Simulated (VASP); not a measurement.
All values below come from PBE GGA, VASP's PBE PAW potentials (set 64) (plane waves; VASP 6.6.1).

Input for VASP

**INCAR**
```
SYSTEM = ZnO
PREC = Accurate; ENCUT = 600; LREAL = .False.
LASPH = .True.
EDIFF = 1E-7; NELM = 100; ALGO = Normal
LMAXMIX = 4
ISMEAR = 0; SIGMA = 0.05
GGA = PE
IBRION = 2; NSW = 40; ISIF = 3
EDIFFG = -0.01; PSTRESS = 200
LWAVE = .False.; LCHARG = .False.
```

File KPOINTS:
```
Automatic mesh
0
Gamma
8 8 4
0 0 0
```

**POSCAR**
```
ZnO
1.0
  1.5792695725  -2.7353756050   0.0000000000
  1.5792695725   2.7353756050   0.0000000000
  0.0000000000   0.0000000000   5.0937068079
Zn O
2 2
direct
  0.6666670000   0.3333330000   0.5014083937
  0.3333330000   0.6666670000   0.0014083937
  0.6666670000   0.3333330000   0.8805916063
  0.3333330000   0.6666670000   0.3805916063
```

POTCAR, in this order: Zn O (PBE.64 set). Program: vasp_std.

**Question.** What does the run give for the energy per atom (σ→0), without the PV term?

**Answer.** 
The energy per atom (σ→0) comes out as -423.1 kJ/mol-atom.

### OSZICAR
```
...
DAV:  10    -0.175407492412E+02   -0.35656E-02   -0.50902E-02  1332   0.173E+00    0.175E-01
DAV:  11    -0.175405260786E+02    0.22316E-03   -0.18940E-03  1932   0.826E-01    0.448E-02
DAV:  12    -0.175405863213E+02   -0.60243E-04   -0.30493E-04  1524   0.371E-01    0.287E-02
DAV:  13    -0.175405849088E+02    0.14125E-05   -0.33582E-05  1582   0.141E-01    0.117E-02
DAV:  14    -0.175405854808E+02   -0.57199E-06   -0.14093E-05  1394   0.314E-02    0.494E-03
DAV:  15    -0.175405850011E+02    0.47977E-06   -0.20368E-06  1788   0.173E-02    0.156E-03
DAV:  16    -0.175405849244E+02    0.76678E-07   -0.97974E-08   780   0.109E-02
   1 F= -.12046991E+02 E0= -.12046991E+02  d E =-.120470E+02
```

The compound is ZnO in the wurtzite structure. It was relaxed first under an external pressure of 20 GPa. With PSTRESS set, F and E0 in the last line of OSZICAR include the PV term, so they are enthalpies; the energy itself is -17.5406 eV per cell of four atoms.
